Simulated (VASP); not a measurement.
Level of theory: r2SCAN meta-GGA, VASP's PBE PAW potentials (set 64) (plane waves; VASP).

Gaps are without spin-orbit coupling.

```yaml
volume_per_atom: 22.60 Å³/atom
band gap (over mesh and band path): 4.13 eV
smallest direct gap (over mesh and band path): 4.13 eV
```

Question: Which relaxed crystal gives these values?
A. BeI2, Ibam (72)
B. ZrPbO3, Amm2 (38)
C. MgS, P6_3mc (186)
D. GaSb, P6_3mc (186)

Answer: C, MgS, P6_3mc (186)
